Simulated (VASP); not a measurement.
OSZICAR of a VASP run on PbF2 (atoms displaced from the Fm-3m structure):

### OSZICAR
```
       N       E                     dE             d eps       ncg     rms          rms(c)
DAV:   1     0.278236198076E+03    0.27824E+03   -0.13120E+04  6224   0.148E+03
DAV:   2     0.717806933030E+01   -0.27106E+03   -0.26195E+03  7104   0.418E+02
DAV:   3    -0.155667179067E+02   -0.22745E+02   -0.22543E+02  7114   0.140E+02
DAV:   4    -0.162041962838E+02   -0.63748E+00   -0.63679E+00  6650   0.248E+01
DAV:   5    -0.162255796094E+02   -0.21383E-01   -0.21382E-01  7062   0.453E+00    0.764E+00
DAV:   6    -0.143784494060E+02    0.18471E+01   -0.93134E+00  7934   0.257E+01    0.270E+00
DAV:   7    -0.143678819571E+02    0.10567E-01   -0.39434E-01  6234   0.420E+00    0.160E+00
DAV:   8    -0.143602187387E+02    0.76632E-02   -0.95260E-02  6200   0.379E+00    0.458E-01
DAV:   9    -0.143581264031E+02    0.20923E-02   -0.17379E-02  7102   0.105E+00    0.947E-02
DAV:  10    -0.143592526377E+02   -0.11262E-02   -0.13932E-03  6198   0.410E-01    0.243E-02
DAV:  11    -0.143592523446E+02    0.29315E-06   -0.84233E-05  6494   0.981E-02    0.114E-02
DAV:  12    -0.143592608264E+02   -0.84819E-05   -0.34091E-05  6906   0.656E-02    0.731E-03
DAV:  13    -0.143592603133E+02    0.51317E-06   -0.69685E-06  5244   0.325E-02
   1 F= -.14359260E+02 E0= -.14359260E+02  d E =-.235107E-11
```

Q: Which electronic solver shows in the log?

A: It is blocked Davidson (ALGO = Normal, or the opening steps of other solvers). The INCAR had ALGO = Normal.

Q: Can the final energy be trusted as converged?

A: The run converged. It stopped with EDIFF = 1E-6, NELM = 100 (PBE GGA, plane waves, VASP's PBE PAW potentials (set 64)).

The structure is a typed PbF2 crystal (Fm-3m). The cell was not relaxed at this level, atoms are displaced from their ideal sites.
